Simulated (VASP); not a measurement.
All values below come from AM05 GGA, VASP's PBE PAW potentials (set 64) (plane waves; VASP).

The input files of a VASP run:

**INCAR**
```
SYSTEM = Rb
PREC = Accurate; ENCUT = 520; LREAL = .False.
LASPH = .True.
EDIFF = 1E-6; NELM = 100; ALGO = Normal
LMAXMIX = 4
ISMEAR = 1; SIGMA = 0.1
GGA = AM
IBRION = 2; NSW = 60; ISIF = 3
EDIFFG = -0.01
LWAVE = .False.; LCHARG = .False.
```

### POSCAR
```
Rb
1
   -2.8250000000     2.8250000000     2.8250000000
    2.8250000000    -2.8250000000     2.8250000000
    2.8250000000     2.8250000000    -2.8250000000
Rb
1
Direct
  0.0000000000   0.0000000000   0.0000000000
```

### KPOINTS
```
Automatic mesh
0
Gamma
8 8 8
0 0 0
```

POTCAR, in this order: Rb_sv (PBE.64 set). Program: vasp_std.

**Question.** What does the run give for the energy per atom (σ→0), volume per atom, band gap (on the k-mesh)?

**Answer.** 
```json
{
  "energy per atom (σ→0)": "-0.894 eV/atom",
  "band gap (on the k-mesh)": "none (metal, semimetal or under 0.01 eV)",
  "volume_per_atom": "91.61 Å³/atom"
}
```

### OSZICAR
```
...
DAV:   1    -0.902044718330E+00   -0.74372E-02   -0.17992E-01   464   0.318E+00    0.394E-01
DAV:   2    -0.896521802637E+00    0.55229E-02   -0.13440E-02   464   0.979E-01    0.197E-01
DAV:   3    -0.894687245074E+00    0.18346E-02   -0.98113E-03   688   0.627E-01    0.429E-02
DAV:   4    -0.894706273386E+00   -0.19028E-04   -0.16276E-04   568   0.126E-01    0.246E-02
DAV:   5    -0.894735490843E+00   -0.29217E-04   -0.18906E-05   784   0.554E-02    0.162E-02
DAV:   6    -0.894736890535E+00   -0.13997E-05   -0.10074E-05   784   0.304E-02    0.419E-03
DAV:   7    -0.894737489118E+00   -0.59858E-06   -0.24179E-07   320   0.640E-03
   3 F= -.89473749E+00 E0= -.89425692E+00  d E =-.221972E-03
```

The compound is Rb in the bcc structure. This run relaxes it. Symmetry was kept, so distortions that lower it aren't found.
